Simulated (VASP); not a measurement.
TiGe₂ (space group Fddd): the measured cell of entry 1539268 of the Crystallography Open Database is

```
CELL_PARAMETERS angstrom
      0.00000     4.29700     4.43200
      2.51500     0.00000     4.43200
      2.51500     4.29700     0.00000
ATOMIC_POSITIONS crystal
  Ti 0.00000 0.00000 0.00000
  Ti 0.25000 0.25000 0.25000
  Ge 0.66700 0.66700 0.33300
  Ge 0.33300 0.33300 0.66700
  Ge 0.58300 0.58300 0.91700
  Ge 0.91700 0.91700 0.58300
```

Level of theory: PBEsol GGA, VASP's PBE PAW potentials (set 64) (plane waves; VASP). Settings: 400 eV cut-off, 9×9×9 Γ-centred mesh, tetrahedra with Blöchl corrections, potentials Ti_sv Ge_d.

The calculation is for a static lattice at zero pressure; the measurement, whose temperature isn't given here, holds thermal and zero-point expansion. The entry's conditions were not checked, so it may have been measured under pressure.

### Question
How far does the relaxed conventional cell lie from the measured one?

### Answer

```csv
,measured,computed,difference
a (Å),5.030,4.995,-0.7 %
b (Å),8.594,8.725,+1.5 %
c (Å),8.864,8.494,-4.2 %
V (Å³/atom),15.97,15.42,-3.4 %
```

The structure comes from a measured TiGe2 entry (Fddd) of the Crystallography Open Database, whose conditions weren't checked. It was relaxed first. Symmetry was kept, so distortions that lower it aren't found.
